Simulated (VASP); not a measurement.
# LaBi (P6_3/mmc) in VASP: notebook

The runs below take LaBi through single point, with r2SCAN, PBE.

All numbers are computed with VASP 6.6.1; they aren't measurements. Logs are shortened: lines on timing, memory, paths and dates and some standing lists are left out, and cuts for length are marked.

## (1) The cell of the first run

Symmetry: P6_3/mmc, No. 194, hexagonal system. Conventional cell: a = 5.703 Å, b = 5.703 Å, c = 6.668 Å, α = 90.00°, β = 90.00°, γ = 120.00°. La (site symmetry -6m2) is surrounded by 5 Bi at 3.29 to 3.33 Å. Bi (site symmetry -6m2) is surrounded by 5 La at 3.29 to 3.33 Å.

The cell was built by a generator and needn't be a form met in nature.

## (2) Single point, r2SCAN (hydrostatic strain +1.1%)

Contents of POSCAR:

```
LaBi
1.0
    5.7028510320      0.0000000000      0.0000000000
   -2.8514255160      4.9388138677      0.0000000000
    0.0000000000      0.0000000000      6.6678002613
La Bi
2 2
Direct
    0.3333333333      0.6666666667     -0.0625000000
    0.6666666667      0.3333333333      0.4375000000
    0.3333333333      0.6666666667      0.4375000000
    0.6666666667      0.3333333333      0.9375000000
```

Contents of INCAR.step1:

```
  ALGO = Normal
  EDIFF = 1E-4
  ENCUT = 520
  GGA = PE
  ISMEAR = -1
  LASPH = T
  LCHARG = F
  LREAL = F
  LWAVE = T
  NBANDS = 34
  NELM = 100
  PREC = Accurate
  SIGMA = 0.02
```

Contents of INCAR.step2:

```
  ALGO = Normal
  EDIFF = 1E-6
  ENCUT = 520
  ISIF = 2
  ISMEAR = -1
  ISTART = 1
  LASPH = T
  LCHARG = F
  LMIXTAU = T
  LREAL = F
  LWAVE = F
  METAGGA = R2SCAN
  NBANDS = 34
  NELM = 100
  PREC = Accurate
  SIGMA = 0.02
```

Contents of KPOINTS:

```
k-points
0
Gamma
  6 6 4
```

Potentials or basis: VASP PAW PBE potentials, release 64 (La, Bi_d).

Command:

```sh
$ cat potpaw_PBE.64/La/POTCAR potpaw_PBE.64/Bi_d/POTCAR > POTCAR
$ cp INCAR.step1 INCAR
$ mpirun -np 1 vasp_std > vasp.out
$ cp INCAR.step2 INCAR
$ mpirun -np 1 vasp_std > vasp.out
```

OUTCAR:

```text
EDIFF = 1E-6
   ENCUT = 520
   ISIF = 2
   ISMEAR = -1
   ISTART = 1
   LASPH = T
   LREAL = F
   METAGGA = R2SCAN
   NELM = 100
   PREC = Accurate

 ion  position               nearest neighbor table
   1  0.333  0.667  0.938-   4 3.29   4 3.29   4 3.29   3 3.33   3 3.33
   2  0.667  0.333  0.438-   3 3.29   3 3.29   3 3.29   4 3.33   4 3.33
   3  0.333  0.667  0.438-   2 3.29   2 3.29   2 3.29   1 3.33   1 3.33
   4  0.667  0.333  0.938-   1 3.29   1 3.29   1 3.29   2 3.33   2 3.33

  LATTYP: Found a hexagonal cell.
 ALAT       =     5.7028510320
 C/A-ratio  =     1.1692047055

  Lattice vectors:

 A1 = (   5.7028510320,   0.0000000000,   0.0000000000)
 A2 = (  -2.8514255160,   4.9388138677,   0.0000000000)
 A3 = (   0.0000000000,   0.0000000000,   6.6678002613)

Analysis of symmetry for initial positions (statically):
=====================================================================
 Subroutine PRICEL returns:
 Original cell was already a primitive cell.

 Routine SETGRP: Setting up the symmetry group for a
 hexagonal supercell.

 Subroutine GETGRP returns: Found 24 space group operations
 (whereof  6 operations were pure point group operations)
 out of a pool of 24 trial point group operations.

The static configuration has the point symmetry C_3v.
 The point group associated with its full space group is D_6h.

Analysis of symmetry for dynamics (positions and initial velocities):
=====================================================================
 Subroutine PRICEL returns:
 Original cell was already a primitive cell.

 Routine SETGRP: Setting up the symmetry group for a
 hexagonal supercell.

 Subroutine GETGRP returns: Found 24 space group operations
 (whereof  6 operations were pure point group operations)
 out of a pool of 24 trial point group operations.

The dynamic configuration has the point symmetry C_3v.
 The point group associated with its full space group is D_6h.

 Subroutine INISYM returns: Found 24 space group operations
 (whereof  6 operations are pure point group operations),
 and found     1 'primitive' translations

----------------------------------------------------------------------------------------

                                     Primitive cell

  volume of cell :     187.8007

  direct lattice vectors                    reciprocal lattice vectors
     5.702851032  0.000000000  0.000000000     0.175350889  0.101238883  0.000000000
    -2.851425516  4.938813868  0.000000000     0.000000000  0.202477766  0.000000000
     0.000000000  0.000000000  6.667800261     0.000000000  0.000000000  0.149974498

  length of vectors
     5.702851032  5.702851032  6.667800261     0.202477766  0.202477766  0.149974498

  position of ions in fractional coordinates (direct lattice)
     0.333333333  0.666666667  0.937500000
     0.666666667  0.333333333  0.437500000
     0.333333333  0.666666667  0.437500000
     0.666666667  0.333333333  0.937500000

  ion indices of the primitive-cell ions
   primitive index   ion index
                 1           1
                 2           2
                 3           3
                 4           4

----------------------------------------------------------------------------------------

 KPOINTS: k-points

Automatic generation of k-mesh.
 Grid dimensions read from file:
 generate k-points for:    6    6    4

 Generating k-lattice:

  Cartesian coordinates                     Fractional coordinates (reciprocal lattice)
     0.029225148  0.016873147  0.000000000     0.166666667 -0.000000000  0.000000000
     0.000000000  0.033746294  0.000000000     0.000000000  0.166666667  0.000000000
     0.000000000  0.000000000  0.037493625     0.000000000  0.000000000  0.250000000

  Length of vectors
     0.033746294  0.033746294  0.037493625

  Shift w.r.t. Gamma in fractional coordinates (k-lattice)
     0.000000000  0.000000000  0.000000000

 Subroutine IBZKPT returns following result:
 ===========================================

 Found     21 irreducible k-points:

 Following reciprocal coordinates:
            Coordinates               Weight
  0.000000  0.000000  0.000000      1.000000
  0.166667  0.000000  0.000000      6.000000
  0.333333 -0.000000  0.000000      6.000000
  0.500000  0.000000  0.000000      3.000000
  0.166667  0.166667  0.000000      6.000000
  0.333333  0.166667  0.000000     12.000000
[... 13 lines left out ...]
  0.333333  0.166667  0.500000     12.000000
  0.333333  0.333333  0.500000      2.000000
   k-points           NKPTS =     21   k-points in BZ     NKDIM =     21   number of bands    NBANDS=     34
   number of dos      NEDOS =    301   number of ions     NIONS =      4
   total plane-waves  NPLWV =  88200
   dimension x,y,z NGX =    42 NGY =   42 NGZ =   50
   dimension x,y,z NGXF=    84 NGYF=   84 NGZF=  100
   ions per type =               2   2
   NGX,Y,Z   is equivalent  to a cutoff of  12.24, 12.24, 12.47 a.u.
   NGXF,Y,Z  is equivalent  to a cutoff of  24.49, 24.49, 24.93 a.u.
 SYSTEM =  unknown system
   PREC   = accura    normal or accurate (medium, high low for compatibility)
   ISTART =      1    job   : 0-new  1-cont  2-samecut
   ICHARG =      0    charge: 1-file 2-atom 10-const
   ISPIN  =      1    spin polarized calculation?
   LNONCOLLINEAR =      F non collinear calculations
   LSORBIT =      F    spin-orbit coupling
   LASPH  =      T    aspherical Exc in radial PAW
   ENCUT  =  520.0 eV  38.22 Ry    6.18 a.u.  10.60 10.60 12.40*2*pi/ulx,y,z
   NELM   =    100;   NELMIN=  2; NELMDL=  0     # of ELM steps
   EDIFF  = 0.1E-05   stopping-criterion for ELM
   LREAL  =      F    real-space projection
   EDIFFG = 0.1E-04   stopping-criterion for IOM
   NSW    =      0    number of steps for IOM
   IBRION =     -1    ionic relax: 0-MD 1-quasi-New 2-CG
   NFREE  =      0    steps in history (QN), initial steepest desc. (CG)
   ISIF   =      2    stress and relaxation
   ISYM   =      2    0-nonsym 1-usesym 2-fastsym
   POTIM  = 0.5000    time-step for ionic-motion
   TEBEG  =    0.0;   TEEND  =   0.0 temperature during run
   PSTRESS=    0.0 pullay stress
   NELECT =      52.0000    total number of electrons
   NUPDOWN=      -1.0000    fix difference up-down
   EMIN   =  10.00;   EMAX   =-10.00  energy-range for DOS
   EFERMI =   0.00;   METHOD = LEGACY
   ISMEAR =    -1;   SIGMA  =   0.02  broadening in eV -4-tet -1-fermi 0-gaus
   EFERMI_NEDOS =   21; number of points for ismear=-14 and -15
   IALGO  =     38    algorithm
   IMIX   =      4    mixing-type and parameters
     AMIX     =   0.40;   BMIX     =  1.00
     AMIX_MAG =   1.60;   BMIX_MAG =  1.00
  volume/ion in A,a.u.               =      46.95       316.84
  Fermi-wavevector in a.u.,A,eV,Ry     =   1.067031  2.016395 15.490970  1.138554
  Thomas-Fermi vector in A             =   2.202634
   LORBIT       =      0    0 simple, 1 ext, 2 COOP (PROOUT), +10 PAW based schemes
   METAGGA = R2SCAN    functional components
   LHFCALC =     F    Hartree Fock is set to
   AEXX    =    0.0000 exact exchange contribution
   IVDW    =     0    specifies the selected vdW correction
   LEPSILON=     F    determine dielectric tensor
   LRPA    =     F    only Hartree local field effects (RPA)
 non-spin polarized calculation
  energy-cutoff  :      520.00
  volume of cell :      187.80
 maximum number of plane-waves:      5113
   NGX = 21   NGY = 21   NGZ = 25

 number of electron      52.0000004 magnetization

 Free energy of the ion-electron system (eV)
  ---------------------------------------------------
  ext. energy  EPLUGINS =         0.00000000
  ---------------------------------------------------
  free energy    TOTEN  =      -180.71408508 eV

  energy without entropy =     -180.71405721  energy(sigma->0) =     -180.71407114

 E-fermi :   4.6958     XC(G=0):  -8.6320

 val. band max:        4.5998017996   @ k =   0.0000   0.0000   0.0000
 cond. band min:       4.8058239032   @ k =   0.3333   0.3333   0.0000
 fundamental gap:      0.2060221036
 Fermi energy:         4.6958363914

 k-point     1 :       0.0000    0.0000    0.0000
  band No.  band energies     occupation
      1     -29.9579      2.00000
      2     -29.9452      2.00000
      3     -17.6949      2.00000
      4     -17.6854      2.00000
      5     -17.6849      2.00000
      6     -17.6849      2.00000
[... 26 lines left out ...]
     33       6.3544      0.00000
     34       6.3835      0.00000

 k-point     2 :       0.1667    0.0000    0.0000
  band No.  band energies     occupation
      1     -29.9570      2.00000
      2     -29.9457      2.00000
      3     -17.6968      2.00000
      4     -17.6906      2.00000
      5     -17.6838      2.00000
      6     -17.6822      2.00000
[... 26 lines left out ...]
     33       6.3574      0.00000
     34       6.3859      0.00000

 k-point     3 :       0.3333   -0.0000    0.0000
  band No.  band energies     occupation
      1     -29.9546      2.00000
      2     -29.9473      2.00000
      3     -17.6983      2.00000
      4     -17.6941      2.00000
      5     -17.6813      2.00000
      6     -17.6789      2.00000
[... 26 lines left out ...]
     33       6.3614      0.00000
     34       6.3775      0.00000
[... 593 lines left out ...]
 k-point    20 :       0.3333    0.1667    0.5000
  band No.  band energies     occupation
      1     -29.9501      2.00000
      2     -29.9501      2.00000
      3     -17.7149      2.00000
      4     -17.7149      2.00000
      5     -17.6787      2.00000
      6     -17.6787      2.00000
[... 26 lines left out ...]
     33       6.3174      0.00000
     34       6.3232      0.00000

 k-point    21 :       0.3333    0.3333    0.5000
  band No.  band energies     occupation
      1     -29.9500      2.00000
      2     -29.9500      2.00000
      3     -17.7155      2.00000
      4     -17.7155      2.00000
      5     -17.6773      2.00000
      6     -17.6773      2.00000
[... 26 lines left out ...]
     33       6.3268      0.00000
     34       6.3268      0.00000

------------------------ aborting loop because EDIFF is reached ----------------------------------------

  FORCE on cell =-STRESS in cart. coord.  units (eV):
  Direction    XX          YY          ZZ          XY          YZ          ZX
  --------------------------------------------------------------------------------------
  -------------------------------------------------------------------------------------
  Total       -1.4248030     -1.4248030     -1.8159914      0.0000000     -0.0000000      0.0000000
  in kB      -12.1553686    -12.1553686    -15.4926996      0.0000000     -0.0000000      0.0000000
  external PRESSURE =     -13.2678123 kB  Pullay stress =       0.0000000 kB

 VOLUME and BASIS-vectors are now :
 -----------------------------------------------------------------------------
  energy-cutoff  :      520.00
  volume of cell :      187.80
      direct lattice vectors                 reciprocal lattice vectors
     5.702851032  0.000000000  0.000000000     0.175350889  0.101238883  0.000000000
    -2.851425516  4.938813868  0.000000000     0.000000000  0.202477766  0.000000000
     0.000000000  0.000000000  6.667800261     0.000000000  0.000000000  0.149974498

 POSITION                                       TOTAL-FORCE (eV/Angst)
 -----------------------------------------------------------------------------------
     -0.00000      3.29254      6.25106        -0.000000     -0.000000      0.000000
      2.85143      1.64627      2.91716         0.000000      0.000000      0.000000
     -0.00000      3.29254      2.91716         0.000000      0.000000     -0.000000
      2.85143      1.64627      6.25106        -0.000000     -0.000000      0.000000
 -----------------------------------------------------------------------------------
    total drift:                               -0.000001      0.000000      0.000024

  FREE ENERGIE OF THE ION-ELECTRON SYSTEM (eV)
  ---------------------------------------------------
  free  energy   TOTEN  =      -180.7140850758 eV

  energy  without entropy=     -180.7140572097  energy(sigma->0) =     -180.71407114
```

It took 8.4 min on 1 thread of Intel Xeon 6975P-C (Granite Rapids), shared host; peak memory 0.4 GiB.

Results:

| Quantity | Value |
| --- | --- |
| Free energy | -180.7141 eV |
| Pressure | -1.3 GPa |
| Band gap on the k mesh | 0.21 eV, indirect (least direct gap 0.61 eV) |

Stress tensor (GPa, compression positive):
```
-1.22  0.00  0.00
 0.00 -1.22  0.00
 0.00  0.00 -1.55
```

Levels at points of the mesh, in eV from the valence-band top:
```tsv
k point	band 22	band 23	band 24	band 25	band 26	band 27	band 28	band 29	band 30	band 31
(0.00, 0.00, 0.00)	-1.78	-1.64	-1.64	-1.59	0.00	0.93	0.93	1.13	1.67	1.67
(0.50, 0.00, 0.00)	-1.58	-1.39	-1.32	-1.09	-0.65	0.61	1.15	1.25	1.65	1.73
(0.00, 0.00, 0.50)	-2.26	-1.88	-1.88	-1.88	-1.88	1.51	1.51	1.62	1.62	1.62
(0.50, 0.00, 0.50)	-2.81	-1.58	-1.58	-1.31	-1.31	1.39	1.39	1.62	1.62	1.69
```

Caveat: the PAW data sets were made with another functional, which shifts forces and pressure a little; spin-orbit coupling is left out, which as a rule narrows the gap of such compounds by several tenths of an eV. A k mesh can miss the band edges.

## (3) Single point, PBE (hydrostatic strain +1.1%)

Contents of INCAR:

```
PREC = Accurate
ENCUT = 520
EDIFF = 1E-6
ISMEAR = -1
SIGMA = 0.02
LREAL = False
LASPH = True
NELM = 100
ALGO = Fast
ISIF = 2
LWAVE = False
LCHARG = False
GGA = PE
NBANDS = 34
```

Contents of KPOINTS:

```
Automatic mesh
0
Gamma
  6 6 4
```

POSCAR is that of step 2.

Potentials or basis: VASP PAW PBE potentials, release 64 (La, Bi_d).

Command:

```sh
$ cat potpaw_PBE.64/La/POTCAR potpaw_PBE.64/Bi_d/POTCAR > POTCAR
$ mpirun -np 1 vasp_std > vasp.out
```

Wall time 7.3 min (1 thread of Intel Xeon 6975P-C (Granite Rapids), shared host); peak memory 0.36 GiB.

It converged, with:

```
Free energy            : -20.8222 eV
Pressure               : -1.0 GPa
Band gap on the k mesh : none (metal or under the smearing width)
```

Stress tensor (GPa, compression positive):
```
-0.86  0.00  0.00
 0.00 -0.86  0.00
 0.00  0.00 -1.42
```

Levels at points of the mesh, in eV from the Fermi level:
| k point | band 24 | band 25 | band 26 | band 27 | band 28 | band 29 |
| --- | --- | --- | --- | --- | --- | --- |
| (0.00, 0.00, 0.00) | -1.53 | -1.45 | 0.01 | 0.67 | 0.67 | 0.87 |
| (0.50, 0.00, 0.00) | -1.22 | -1.05 | -0.58 | 0.39 | 0.95 | 0.99 |
| (0.00, 0.00, 0.50) | -1.77 | -1.77 | -1.77 | 1.20 | 1.20 | 1.26 |
| (0.50, 0.00, 0.50) | -1.45 | -1.22 | -1.22 | 1.13 | 1.14 | 1.26 |

Caveat: spin-orbit coupling is left out, which moves the levels of the heavy elements.
